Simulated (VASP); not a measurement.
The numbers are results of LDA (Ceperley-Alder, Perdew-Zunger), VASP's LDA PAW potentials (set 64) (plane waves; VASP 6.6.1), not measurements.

Input for VASP

### INCAR
```
SYSTEM  =  MoIr
PREC  =  Accurate; ENCUT  =  530; LREAL  =  .FALSE.
LASPH  =  .TRUE.
EDIFF  =  1E-7; NELM  =  100; ALGO  =  Normal
LMAXMIX  =  6
ISMEAR  =  1; SIGMA  =  0.1
IBRION  =  6; NSW  =  1; ISIF  =  3
POTIM  =  0.015; NFREE  =  2
LWAVE  =  .FALSE.; LCHARG  =  .FALSE.
```

### POSCAR
```
MoIr
4.7723990
  0.9200278564   0.0000000000   0.0000000000
  0.0000000000   0.5742432859   0.0000000000
  0.0000000000   0.0000000000   1.0000000570
Ir Mo
2 2
Cart
  0.2300069641   0.2871216429   0.6757528751
  0.6900208923   0.2871216429   0.3242471819
  0.2300069641   0.0000000000   0.1705966281
  0.6900208923   0.0000000000   0.8294034289
```

### KPOINTS
```
Automatic mesh
0
Gamma
6 10 6
0 0 0
```

POTCAR, in this order: Ir Mo_sv (LDA.64 set). Program: vasp_std.

What VASP printed:

### OUTCAR
```


   1 f  =    6.687056 THz    42.016015 2PiTHz  223.056195 cm-1    27.655431 meV

   2 f  =    5.972098 THz    37.523799 2PiTHz  199.207752 cm-1    24.698602 meV

   3 f  =    5.634767 THz    35.404288 2PiTHz  187.955610 cm-1    23.303515 meV

   4 f  =    5.457794 THz    34.292333 2PiTHz  182.052423 cm-1    22.571614 meV

   5 f  =    5.423187 THz    34.074889 2PiTHz  180.898049 cm-1    22.428489 meV

   6 f  =    4.845026 THz    30.442194 2PiTHz  161.612660 cm-1    20.037407 meV

   7 f  =    4.707550 THz    29.578409 2PiTHz  157.026966 cm-1    19.468854 meV

   8 f  =    3.437456 THz    21.598173 2PiTHz  114.661192 cm-1    14.216170 meV

   9 f  =    2.105761 THz    13.230884 2PiTHz   70.240610 cm-1     8.708722 meV

  10 f/i=    0.000441 THz     0.002769 2PiTHz    0.014699 cm-1     0.001822 meV

  11 f/i=    0.000982 THz     0.006172 2PiTHz    0.032766 cm-1     0.004062 meV

  12 f/i=    0.003259 THz     0.020474 2PiTHz    0.108694 cm-1     0.013476 meV

 ELASTIC MODULI CONTR FROM IONIC RELAXATION (kBar)
 Direction    XX          YY          ZZ          XY          YZ          ZX
 --------------------------------------------------------------------------------
 XX         -47.8476    -44.4278     43.6242      0.0000      0.0000     -0.0000
 YY         -44.4278    -48.3777     30.2151      0.0000      0.0000      0.0000
 ZZ          43.6242     30.2151    -54.6372      0.0000     -0.0000      0.0000
 XY           0.0000      0.0000      0.0000      0.0000      0.0000      0.0000
 YZ           0.0000      0.0000     -0.0000      0.0000   -173.2828     -0.0000
 ZX          -0.0000      0.0000      0.0000      0.0000     -0.0000   -199.3587
 --------------------------------------------------------------------------------

 TOTAL ELASTIC MODULI (kBar)
 Direction    XX          YY          ZZ          XY          YZ          ZX
 --------------------------------------------------------------------------------
 XX        6515.3688   2096.4942   2261.3459      0.0000      0.0000     -0.0000
 YY        2096.4942   6602.0774   1957.6329      0.0000      0.0000      0.0000
 ZZ        2261.3459   1957.6329   6164.9428      0.0000     -0.0000      0.0000
 XY           0.0000      0.0000      0.0000   1956.4250      0.0000      0.0000
 YZ           0.0000      0.0000     -0.0000      0.0000   1630.4201     -0.0000
 ZX          -0.0000      0.0000      0.0000      0.0000     -0.0000   1625.2693
 --------------------------------------------------------------------------------
```
(Selected blocks of OUTCAR.)

Finite-difference elastic constants of metals are sensitive to mesh and smearing; shear constants can be off by tens of GPa.

The structure comes from a measured MoIr entry (Pmma) of the Crystallography Open Database, whose conditions weren't checked. It was relaxed first.
